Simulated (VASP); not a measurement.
These are AM05 GGA, VASP's PBE PAW potentials (set 64) (plane waves; VASP) values and carry that method's errors.

Input for VASP

KPOINTS:
```
k-points along high-symmetry lines
15
Line-mode
Reciprocal
  0.000000   0.000000   0.000000 ! GAMMA
  0.500000   0.000000   0.500000 ! X

  0.500000   0.000000   0.500000 ! X
  0.625000   0.250000   0.625000 ! U

  0.375000   0.375000   0.750000 ! K
  0.000000   0.000000   0.000000 ! GAMMA

  0.000000   0.000000   0.000000 ! GAMMA
  0.500000   0.500000   0.500000 ! L

  0.500000   0.500000   0.500000 ! L
  0.500000   0.250000   0.750000 ! W

  0.500000   0.250000   0.750000 ! W
  0.500000   0.000000   0.500000 ! X
```

**INCAR**
```
# general
SYSTEM   =  Au
PREC     =  Accurate
ENCUT    =  520
LREAL    =  .FALSE.
LASPH    =  .TRUE.
ICHARG   =  11

# electronic loop
EDIFF    =  1E-7
NELM     =  100
ALGO     =  Normal
LMAXMIX  =  6

# smearing
ISMEAR   =  0
SIGMA    =  0.05

# functional
GGA      =  AM

# output
LWAVE    =  .FALSE.
LCHARG   =  .FALSE.
LORBIT   =  11
```

File POSCAR:
```
Au
1.0
  0.0000000000   2.0374742460   2.0374742460
  2.0374742460   0.0000000000   2.0374742460
  2.0374742460   2.0374742460   0.0000000000
Au
1
direct
  0.0000000000   0.0000000000   0.0000000000
```

POTCAR, in this order: Au (PBE.64 set). Program: vasp_std. Read from the step before: CHGCAR.

The run wrote:

File OUTCAR:
```
 ion  position               nearest neighbor table
   1  0.000  0.000  0.000-
  LATTYP: Found a face centered cubic cell.
 ALAT       =     4.0749484920
 Subroutine PRICEL returns:
 Original cell was already a primitive cell.
 Subroutine GETGRP returns: Found 48 space group operations
The static configuration has the point symmetry O_h .
The dynamic configuration has the point symmetry O_h .
 Subroutine INISYM returns: Found 48 space group operations
   k-points           NKPTS =     90   k-points in BZ     NKDIM =     90   number of bands    NBANDS=      9
   number of dos      NEDOS =    301   number of ions     NIONS =      1
   total plane-waves  NPLWV =  13824
   dimension x,y,z NGX =    24 NGY =   24 NGZ =   24
   dimension x,y,z NGXF=    48 NGYF=   48 NGZF=   48
   ions per type =               1
   PREC   = accura    normal or accurate (medium, high low for compatibility)
   ISTART =      0    job   : 0-new  1-cont  2-samecut
   ICHARG =     11    charge: 1-file 2-atom 10-const
   ISPIN  =      1    spin polarized calculation?
   LNONCOLLINEAR =      F non collinear calculations
   LSORBIT =      F    spin-orbit coupling
   INIWAV =      1    electr: 0-lowe 1-rand  2-diag
   ENCUT  =  520.0 eV  38.22 Ry    6.18 a.u.   5.36  5.36  5.36*2*pi/ulx,y,z
   NELM   =    100;   NELMIN=  2; NELMDL= -5     # of ELM steps
...
```

File OSZICAR:
```
       N       E                     dE             d eps       ncg     rms          rms(c)
DAV:   1     0.438762067201E+02    0.43876E+02   -0.59258E+03  1812   0.109E+03
DAV:   2    -0.333543520919E+01   -0.47212E+02   -0.43847E+02  1695   0.203E+02
DAV:   3    -0.371522702253E+01   -0.37979E+00   -0.37940E+00  1828   0.184E+01
DAV:   4    -0.371628213728E+01   -0.10551E-02   -0.10551E-02  1810   0.106E+00
DAV:   5    -0.371628911126E+01   -0.69740E-05   -0.69744E-05  1837   0.843E-02
DAV:   6    -0.371628917509E+01   -0.63828E-07   -0.62185E-07  1827   0.718E-03
   1 F= -.37162892E+01 E0= -.37162655E+01  d E =-.473862E-04
```

### OUTCAR
```
 val. band max:       10.1680945648   @ k =   0.5000   0.4286   0.5714

 cond. band min:      10.3447330219   @ k =   0.5000   0.0000   0.5000



 k-point     1 :       0.0000    0.0000    0.0000
  band No.  band energies     occupation
      1      -0.5864      2.00000
      2       4.6824      2.00000
      3       4.6824      2.00000
      4       4.6824      2.00000
      5       6.2275      2.00000
      6       6.2275      2.00000
      7      23.8674      0.00000
      8      27.9462      0.00000
      9      27.9462      0.00000

 k-point     2 :       0.0357    0.0000    0.0357
  band No.  band energies     occupation
      1      -0.5263      2.00000
      2       4.6504      2.00000
      3       4.7095      2.00000
      4       4.7095      2.00000
      5       6.1933      2.00000
      6       6.2409      2.00000
      7      23.9422      0.00000
      8      27.7075      0.00000
      9      27.9158      0.00000

 k-point     3 :       0.0714    0.0000    0.0714
  band No.  band energies     occupation
      1      -0.3475      2.00000
      2       4.5573      2.00000
      3       4.7905      2.00000
      4       4.7905      2.00000
      5       6.0941      2.00000
      6       6.2808      2.00000
      7      24.1619      0.00000
      8      27.1792      0.00000
      9      27.7986      0.00000

 k-point     4 :       0.1071    0.0000    0.1071
  band No.  band energies     occupation
      1      -0.0550      2.00000
      2       4.4107      2.00000
      3       4.9242      2.00000
      4       4.9242      2.00000
      5       5.9404      2.00000
      6       6.3455      2.00000
      7      24.5127      0.00000
      8      26.6162      0.00000
      9      27.5237      0.00000

 k-point     5 :       0.1429    0.0000    0.1429
  band No.  band energies     occupation
      1       0.3410      2.00000
      2       4.2219      2.00000
      3       5.1087      2.00000
      4       5.1087      2.00000
...
```

The density is held fixed in this step, so its total energy and stress have no physical meaning. Unless said otherwise, spin-orbit coupling is left out, though it shifts the bands of the heavy elements here.

Gold is a metal: the "val. band max" and "cond. band min" lines only give the highest filled and lowest empty levels at the sampled path points, not the edges of a gap. The occupations also rest on a Fermi level set from these path points alone, not from a uniform mesh.

The crystal is Au in the fcc structure. It was relaxed first.
